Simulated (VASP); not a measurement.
Calculation: PBE GGA, VASP's PBE PAW potentials (set 64) (plane waves; VASP).

A VASP calculation is set up with these files.

### KPOINTS
```
Automatic mesh
0
Gamma
6 6 6
0 0 0
```

### INCAR
```
! general
SYSTEM  = KI
PREC    = Accurate
ENCUT   = 480
LREAL   = F
LASPH   = T

! electronic loop
EDIFF   = 1E-7
NELM    = 100
ALGO    = Normal
LMAXMIX = 4

! smearing
ISMEAR  = 0
SIGMA   = 0.05

! functional
GGA     = PE

! ions
IBRION  = 2
NSW     = 40
ISIF    = 3
EDIFFG  = -0.01
PSTRESS = 100

! output
LWAVE   = F
LCHARG  = F
```

### POSCAR
```
KI
1
    0.0000000000     3.5930911977     3.5930911977
    3.5930911977     0.0000000000     3.5930911977
    3.5930911977     3.5930911977     0.0000000000
K I
1 1
Direct
  0.0000000000   0.0000000000   0.0000000000
  0.5000000000   0.5000000000   0.5000000000
```

POTCAR, in this order: K_sv I (PBE.64 set). Program: vasp_std.

The resulting files:

### OSZICAR
```
       N       E                     dE             d eps       ncg     rms          rms(c)
DAV:   1     0.897060656621E+02    0.89706E+02   -0.63295E+03   384   0.105E+03
DAV:   2     0.267753626695E+00   -0.89438E+02   -0.83722E+02   464   0.234E+02
DAV:   3    -0.537236719303E+01   -0.56401E+01   -0.56153E+01   504   0.564E+01
DAV:   4    -0.565460619324E+01   -0.28224E+00   -0.28195E+00   712   0.108E+01
DAV:   5    -0.565535546558E+01   -0.74927E-03   -0.74926E-03   492   0.612E-01    0.279E+00
DAV:   6    -0.556409968674E+01    0.91256E-01   -0.13237E-01   456   0.219E+00    0.203E+00
DAV:   7    -0.555807405427E+01    0.60256E-02   -0.13650E-01   480   0.204E+00    0.802E-01
DAV:   8    -0.556425587171E+01   -0.61818E-02   -0.14557E-02   492   0.877E-01    0.106E-01
DAV:   9    -0.556482963586E+01   -0.57376E-03   -0.11874E-03   496   0.218E-01    0.679E-02
DAV:  10    -0.556500870814E+01   -0.17907E-03   -0.18570E-04   464   0.957E-02    0.171E-02
DAV:  11    -0.556502488889E+01   -0.16181E-04   -0.33349E-05   460   0.361E-02    0.124E-02
DAV:  12    -0.556502639837E+01   -0.15095E-05   -0.44770E-06   460   0.165E-02    0.102E-02
DAV:  13    -0.556502683365E+01   -0.43529E-06   -0.12754E-06   476   0.683E-03    0.321E-03
DAV:  14    -0.556502669070E+01    0.14295E-06   -0.57288E-08   340   0.216E-03    0.330E-04
DAV:  15    -0.556502671841E+01   -0.27713E-07   -0.10534E-08   316   0.998E-04
   1 F= 0.22558086E+00 E0= 0.22558086E+00  d E =0.225581E+00
       N       E                     dE             d eps       ncg     rms          rms(c)
DAV:   1    -0.250789868623E+02   -0.19514E+02   -0.46226E+02   444   0.205E+02    0.589E+01
DAV:   2    -0.836911710140E+01    0.16710E+02   -0.22091E+01   428   0.536E+01    0.151E+01
DAV:   3    -0.495423850923E+01    0.34149E+01   -0.91148E+00   684   0.240E+01    0.128E+01
DAV:   4    -0.459638505181E+01    0.35785E+00   -0.87173E-01   712   0.626E+00    0.791E+00
DAV:   5    -0.459200741486E+01    0.43776E-02   -0.59227E-01   660   0.421E+00    0.101E+00
DAV:   6    -0.459334080655E+01   -0.13334E-02   -0.64817E-03   452   0.664E-01    0.641E-01
DAV:   7    -0.459603678898E+01   -0.26960E-02   -0.17514E-03   704   0.295E-01    0.215E-01
DAV:   8    -0.459599807164E+01    0.38717E-04   -0.78266E-05   524   0.777E-02    0.548E-02
DAV:   9    -0.459600548937E+01   -0.74177E-05   -0.15884E-05   548   0.370E-02    0.147E-02
DAV:  10    -0.459600542194E+01    0.67427E-07   -0.75741E-07   492   0.909E-03
   2 F= -.90818897E+00 E0= -.90818897E+00  d E =-.113377E+01
       N       E                     dE             d eps       ncg     rms          rms(c)
DAV:   1    -0.534388669616E+01   -0.74788E+00   -0.10132E+01   456   0.338E+01    0.492E+00
DAV:   2    -0.503786463697E+01    0.30602E+00   -0.82646E-01   524   0.927E+00    0.227E+00
DAV:   3    -0.493162174899E+01    0.10624E+00   -0.22671E-01   660   0.410E+00    0.192E+00
DAV:   4    -0.492865687633E+01    0.29649E-02   -0.15866E-02   684   0.733E-01    0.843E-01
DAV:   5    -0.492855084890E+01    0.10603E-03   -0.13322E-02   660   0.690E-01    0.129E-01
DAV:   6    -0.492856826784E+01   -0.17419E-04   -0.11584E-04   432   0.938E-02    0.540E-02
DAV:   7    -0.492856406461E+01    0.42032E-05   -0.82841E-06   564   0.298E-02    0.598E-03
DAV:   8    -0.492856478933E+01   -0.72472E-06   -0.80789E-07   620   0.615E-03    0.225E-03
DAV:   9    -0.492856508489E+01   -0.29556E-06   -0.42784E-07   636   0.487E-03    0.236E-03
DAV:  10    -0.492856519323E+01   -0.10834E-06   -0.37786E-08   260   0.249E-03    0.366E-04
DAV:  11    -0.492856518700E+01    0.62319E-08   -0.11341E-08   228   0.973E-04
   3 F= -.96413096E+00 E0= -.96413096E+00  d E =-.118971E+01
```

**OUTCAR**
```
------------------------ aborting loop because EDIFF is reached ----------------------------------------
  FORCE on cell =-STRESS in cart. coord.  units (eV):
  Direction    XX          YY          ZZ          XY          YZ          ZX
  --------------------------------------------------------------------------------------
  Total        3.9838354      3.9838354      3.9838354      0.0000000      0.0000000     -0.0000000
  in kB      100.4893815    100.4893815    100.4893815      0.0000000      0.0000000     -0.0000000
  external PRESSURE =       0.4893815 kB  Pullay stress =     100.0000000 kB
  volume of cell :       63.52
      direct lattice vectors                 reciprocal lattice vectors
     0.000000000  3.166799744  3.166799744    -0.157888102  0.157888102  0.157888102
     3.166799744 -0.000000000  3.166799744     0.157888102 -0.157888102  0.157888102
     3.166799744  3.166799744 -0.000000000     0.157888102  0.157888102 -0.157888102
  FREE ENERGIE OF THE ION-ELECTRON SYSTEM (eV)
  ---------------------------------------------------
  free  energy   TOTEN  =        -4.9285651870 eV

  energy  without entropy=       -4.9285651870  energy(sigma->0) =       -4.92856519
  enthalpy is  TOTEN    =        -0.9641309630 eV   P V=        3.9644342240

 reached required accuracy - stopping structural energy minimisation
```
(Selected blocks of OUTCAR.)

File CONTCAR:
```
KI
   1.00000000000000
     0.0000000000000000    3.1667997437457216    3.1667997437457216
     3.1667997437457216   -0.0000000000000000    3.1667997437457216
     3.1667997437457216    3.1667997437457216   -0.0000000000000000
  K               I
     1     1
Direct
     0.0000000000000000    0.0000000000000000    0.0000000000000000
     0.5000000000000000    0.5000000000000000    0.5000000000000000
```

Energy and stress use the plane-wave basis of the starting cell.

The compound is KI in the rock salt structure. This run relaxes it under an external pressure of 10 GPa, where real KI has the CsCl structure, so the rock salt cell here is a hypothetical one held by symmetry. Symmetry was kept, so distortions that lower it aren't found.
